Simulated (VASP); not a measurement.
## From VASP inputs to the unnamed code: LiTlSe₂ (I-III-VI2 ordering on zincblende lattice)

INCAR

```
ENCUT = 520
LWAVE = .FALSE.
LCHARG = .TRUE.
GGA = CA
LREAL = .FALSE.
EDIFF = 1E-7
IBRION = -1
ISMEAR = -1
LELF = .TRUE.
SIGMA = 0.02
NSW = 0
NELM = 120
LASPH = .TRUE.
PREC = Accurate
ISIF = 2
NBANDS = 22
```

KPOINTS

```
KPOINTS created by Atomic Simulation Environment
0
Gamma
8 8 8
0 0 0
```

KPOINTS_OPT

```
special points
10
Reciprocal
0.0000000000 0.0000000000 0.0000000000 1
0.5000000000 0.0000000000 0.0000000000 1
0.5000000000 0.1875804269 -0.1875804269 1
0.8124195731 0.5000000000 0.1875804269 1
0.5000000000 0.5000000000 0.5000000000 1
0.3437902135 0.0000000000 -0.3437902135 1
0.6562097865 0.3437902135 0.0000000000 1
0.5000000000 0.5000000000 0.0000000000 1
0.6562097865 0.6562097865 0.1875804269 1
0.0500000000 0.0500000000 0.0500000000 1
```

POSCAR

```
Li Tl Se
 1.0000000000000000
     2.1308925933103842    1.2302714123453804    6.9460713511262009
    -2.1308925933103842    1.2302714123453804    6.9460713511262009
    -0.0000000000000000   -2.4605428247404091    6.9460713511174061
 Li  Tl  Se
   1   1   2
Cartesian
  2.1308925933103842  1.2302714123448302  7.1770696035495787
 -0.0000000000000000 -0.0000000000242906 10.1953007006447471
 -0.0000000000000001 -0.0000000000182278  7.6506298367831223
  0.0000000000000001 -0.0000000000438150 18.3899458014620940
```

VASP ran with the recommended LDA PAW datasets (28 valence electrons in the cell).

Translate these files to an unnamed-code input.



```yaml
crystal:
  lattice:
    - [2.1308925933, 1.2302714123, 6.9460713511]
    - [-2.1308925933, 1.2302714123, 6.9460713511]
    - [0.0, -2.4605428247, 6.9460713511]
  atoms:
    - { symbol: Li, position: [1.0110853191, 0.0110853191, 0.0110853191] }
    - { symbol: Tl, position: [0.4892598125, 0.4892598125, 0.4892598125] }
    - { symbol: Se, position: [0.3671442196, 0.3671442196, 0.3671442196] }
    - { symbol: Se, position: [0.8825106487, 0.8825106487, 0.8825106487] }
kpoints:
  mp_grid: { grid: [8, 8, 8] }
  band_path:
    path:
      - [0.0, 0.0, 0.0]
      - [0.5, 0.0, 0.0]
      - [0.5, 0.1875804269, -0.1875804269]
      - [0.8124195731, 0.5, 0.1875804269]
      - [0.5, 0.5, 0.5]
      - [0.3437902135, 0.0, -0.3437902135]
      - [0.6562097865, 0.3437902135, 0.0]
      - [0.5, 0.5, 0.0]
      - [0.6562097865, 0.6562097865, 0.1875804269]
      - [0.05, 0.05, 0.05]
    npoints: 1
hamiltonian:
  xc: lda
scf:
  occupations: { method: fermi_dirac, width: 0.02 }
  n_extra_bands: 5
output:
  forces: true
  stress: true
  eigenvalues: true
```

Other inputs would serve too.

```tsv
	VASP	unnamed code
gap between bands v and c	0.00 eV	0.00 eV
least direct gap	0.00 eV	0.00 eV
pressure	-2.1 GPa	-2.1 GPa
largest force	0.07 eV/Å	0.08 eV/Å
```

Each program uses its own PAW datasets. VASP's cell holds 28 valence electrons and the unnamed code's 48. LDA means the Perdew–Zunger form with relativistic exchange in VASP and the Perdew–Wang form in the unnamed code. The unnamed code's stress includes a Pulay correction; VASP's doesn't.

The LDA single point behind this (4 atoms in its input) took 6.1 min (wall time) on one MPI rank of Intel Xeon Platinum 8488C. The command was `mpirun -np 1 vasp_std`. The host was shared, so the time is rough.
